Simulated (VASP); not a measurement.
These are PBEsol GGA, VASP's PBE PAW potentials (set 64) (plane waves; VASP) values and carry that method's errors.

The input files of a VASP run:

### KPOINTS
```
K-points
0
gamma
5 5 10
```

**INCAR**
```
LASPH = .TRUE.   # aspherical one-centre terms
EDIFFG = -0.02   # ionic stop
ALGO = Normal   # blocked Davidson
NSW = 60
PREC = Accurate
LMAXMIX = 4   # l cut-off of mixed one-centre charges
SYSTEM = Zr4C2N2
LCHARG = .FALSE.
ISMEAR = 1
IBRION = 2   # conjugate gradients
SIGMA = 0.1   # width (eV)
GGA = PS   # PBEsol
ENCUT = 520
ISIF = 3
NELM = 100   # most electronic steps
LWAVE = .FALSE.
LREAL = .FALSE.
EDIFF = 1E-6   # SCF stop (eV)
```

**POSCAR**
```
Zr4C2N2
1
    0.0035579993     4.6153545649     4.6153017285
    4.6188378931     0.0000746712     4.6187850725
    2.3094562821     2.3094562821     0.0000000000
Zr N C
4 2 2
Direct
  0.9981752124   0.0006083600   0.0012164276
  0.9981752124   0.5006083600   0.0012164276
  0.5018247876   0.9993916400   0.9987835724
  0.5018247876   0.4993916400   0.9987835724
  0.2500000000   0.2500000000   0.5000000000
  0.2500000000   0.7500000000   0.5000000000
  0.7500000000   0.2500000000   0.5000000000
  0.7500000000   0.7500000000   0.5000000000
```

POTCAR, in this order: Zr_sv N C (PBE.64 set). Program: vasp_std.

Output of the run:

### OSZICAR
```
       N       E                     dE             d eps       ncg     rms          rms(c)
DAV:   1     0.639281621183E+03    0.63928E+03   -0.36403E+04  6084   0.173E+03
DAV:   2    -0.378479721054E+02   -0.67713E+03   -0.65924E+03  7192   0.479E+02
DAV:   3    -0.951481761612E+02   -0.57300E+02   -0.56624E+02  9418   0.117E+02
DAV:   4    -0.982448138354E+02   -0.30966E+01   -0.30939E+01  8977   0.248E+01
DAV:   5    -0.983512175096E+02   -0.10640E+00   -0.10639E+00  8547   0.444E+00    0.463E+01
DAV:   6    -0.847519776868E+02    0.13599E+02   -0.86539E+01  6796   0.375E+01    0.195E+01
DAV:   7    -0.846138352443E+02    0.13814E+00   -0.69282E+00  8369   0.103E+01    0.110E+01
DAV:   8    -0.845688502481E+02    0.44985E-01   -0.45916E-01  7778   0.367E+00    0.166E+00
DAV:   9    -0.845653646138E+02    0.34856E-02   -0.10624E-01  8129   0.143E+00    0.598E-01
DAV:  10    -0.845660278060E+02   -0.66319E-03   -0.72892E-03  7323   0.610E-01    0.208E-01
DAV:  11    -0.845661054346E+02   -0.77629E-04   -0.18357E-03  7896   0.228E-01    0.387E-02
DAV:  12    -0.845660918835E+02    0.13551E-04   -0.11574E-04  7599   0.568E-02    0.269E-02
DAV:  13    -0.845660846627E+02    0.72207E-05   -0.19528E-05  8168   0.276E-02    0.121E-02
DAV:  14    -0.845660848968E+02   -0.23405E-06   -0.30461E-06  5681   0.996E-03
   1 F= -.84566085E+02 E0= -.84566599E+02  d E =-.845661E+02
       N       E                     dE             d eps       ncg     rms          rms(c)
DAV:   1    -0.845673832171E+02   -0.12986E-02   -0.13416E-01  6644   0.256E+00    0.529E-01
DAV:   2    -0.845664733921E+02    0.90983E-03   -0.69974E-03  8283   0.535E-01    0.185E-01
DAV:   3    -0.845660362694E+02    0.43712E-03   -0.15333E-03  9213   0.237E-01    0.590E-02
DAV:   4    -0.845660552927E+02   -0.19023E-04   -0.25921E-04  8789   0.714E-02    0.411E-02
DAV:   5    -0.845660759301E+02   -0.20637E-04   -0.22563E-05  9134   0.193E-02    0.227E-02
DAV:   6    -0.845660934983E+02   -0.17568E-04   -0.31554E-05  9156   0.227E-02    0.384E-03
DAV:   7    -0.845660939338E+02   -0.43544E-06   -0.29900E-06  5893   0.731E-03
   2 F= -.84566094E+02 E0= -.84566617E+02  d E =-.903700E-05
       N       E                     dE             d eps       ncg     rms          rms(c)
DAV:   1    -0.845665517244E+02   -0.45823E-03   -0.32765E-02  6560   0.127E+00    0.261E-01
DAV:   2    -0.845663369398E+02    0.21478E-03   -0.17263E-03  8284   0.265E-01    0.923E-02
DAV:   3    -0.845662310414E+02    0.10590E-03   -0.37358E-04  9239   0.117E-01    0.290E-02
DAV:   4    -0.845662324525E+02   -0.14111E-05   -0.64277E-05  8806   0.355E-02    0.202E-02
DAV:   5    -0.845662340985E+02   -0.16460E-05   -0.49531E-06  6906   0.946E-03    0.113E-02
DAV:   6    -0.845662335125E+02    0.58598E-06   -0.89119E-06  8327   0.112E-02
   3 F= -.84566234E+02 E0= -.84566752E+02  d E =-.148616E-03
```

**OUTCAR**
```
------------------------ aborting loop because EDIFF is reached ----------------------------------------
  FORCE on cell =-STRESS in cart. coord.  units (eV):
  Direction    XX          YY          ZZ          XY          YZ          ZX
  --------------------------------------------------------------------------------------
  Total        0.0431822      0.0431822      0.0435766     -0.0122305      0.0109742     -0.0109742
  in kB        0.7036573      0.7036573      0.7100848     -0.1992971      0.1788247     -0.1788253
  external PRESSURE =       0.7057998 kB  Pullay stress =       0.0000000 kB
  volume of cell :       98.32
      direct lattice vectors                 reciprocal lattice vectors
     0.002180128  4.614420625  4.614412288    -0.108381931  0.108381931  0.108381402
     4.616569905  0.000030848  4.616561589     0.108331472 -0.108331472  0.108280485
     2.308300376  2.308300376 -0.000000000     0.216660049  0.216559132 -0.216661887
 POSITION                                       TOTAL-FORCE (eV/Angst)
 -----------------------------------------------------------------------------------
      0.00726      4.60934      4.60933        -0.005212      0.005212      0.005216
      2.31555      4.60935      6.91761        -0.005212      0.005212      0.005216
      6.92088      4.62063      6.92885         0.005212     -0.005212     -0.005216
      4.61259      4.62061      4.62057         0.005212     -0.005212     -0.005216
      2.30884      2.30776      2.30774         0.000000      0.000000     -0.000000
      4.61712      2.30778      4.61602         0.000000      0.000000     -0.000000
      2.30993      4.61497      4.61495         0.000000      0.000000     -0.000000
      4.61821      4.61499      6.92323         0.000000      0.000000     -0.000000
 -----------------------------------------------------------------------------------
    total drift:                                0.000000      0.000000      0.000000
  FREE ENERGIE OF THE ION-ELECTRON SYSTEM (eV)
  ---------------------------------------------------
  free  energy   TOTEN  =       -84.5662335125 eV

  energy  without entropy=      -84.5677896774  energy(sigma->0) =      -84.56675223

 reached required accuracy - stopping structural energy minimisation
```
(Selected blocks of OUTCAR.)

### CONTCAR
```
Zr4C2N2
   1.00000000000000
     0.0021801280084599    4.6144206246079973    4.6144122876873039
     4.6165699051643134    0.0000308475520604    4.6165615894983842
     2.3083003763082277    2.3083003763082446   -0.0000000000000156
  Zr              N               C
     4     2     2
Direct
     0.9983468974840026    0.0005512826552671    0.0011018198607303
     0.9983468974840026    0.5005512826552670    0.0011018198607303
     0.5016531025159974    0.9994487173447330    0.9988981801392698
     0.5016531025159974    0.4994487173447329    0.9988981801392698
     0.2500000000000000    0.2500000000000000    0.5000000000000000
     0.2500000000000000    0.7500000000000000    0.5000000000000000
     0.7500000000000000    0.2500000000000000    0.5000000000000000
     0.7500000000000000    0.7500000000000000    0.5000000000000000
```

### OUTCAR
```
 val. band max:       10.9532590832   @ k =  -0.0000   0.4000   0.4000

 cond. band min:      11.0311384329   @ k =  -0.2000   0.4000   0.1000


 Fermi energy:        11.0168654493

 k-point     1 :       0.0000    0.0000    0.0000
  band No.  band energies     occupation
      1     -37.8334      2.00000
      2     -37.7019      2.00000
      3     -37.7014      2.00000
      4     -37.6592      2.00000
      5     -16.5899      2.00000
      6     -16.5854      2.00000
      7     -16.4000      2.00000
      8     -15.8564      2.00000
      9     -15.8553      2.00000
     10     -15.6075      2.00000
     11     -15.6054      2.00000
     12     -15.6054      2.00000
     13     -15.6044      2.00000
     14     -15.5151      2.00000
     15     -15.5124      2.00000
     16     -15.5124      2.00000
     17      -3.9987      2.00000
     18      -3.5370      2.00000
     19       0.9071      2.00000
     20       1.3349      2.00000
     21       4.2133      2.00000
     22       4.2422      2.00000
     23       6.2213      2.00000
     24       6.2876      2.00000
     25       6.3173      2.00000
     26       6.3174      2.00000
     27       7.8639      2.00000
     28       8.1177      2.00000
     29       9.4005      2.00000
     30       9.5524      2.00000
     31       9.9469      2.00000
     32      10.1613      2.00000
     33      10.1613      2.00000
     34      11.1577     -0.06292
     35      11.1578     -0.06282
     36      11.1667     -0.05549
     37      13.0751      0.00000
     38      13.0751      0.00000
     39      14.7754      0.00000

 k-point     2 :       0.2000   -0.0000    0.0000
  band No.  band energies     occupation
      1     -37.8210      2.00000
      2     -37.7141      2.00000
      3     -37.6979      2.00000
      4     -37.6633      2.00000
      5     -16.5371      2.00000
      6     -16.4960      2.00000
      7     -16.3620      2.00000
      8     -15.8952      2.00000
      9     -15.8320      2.00000
...
```

The structure was generated: Zr4C2N2 was put into an ordered model structure (R-3m), which need not be its known phase. This run relaxes it. Symmetry was kept, so distortions that lower it aren't found. The start is the result of an earlier pass.
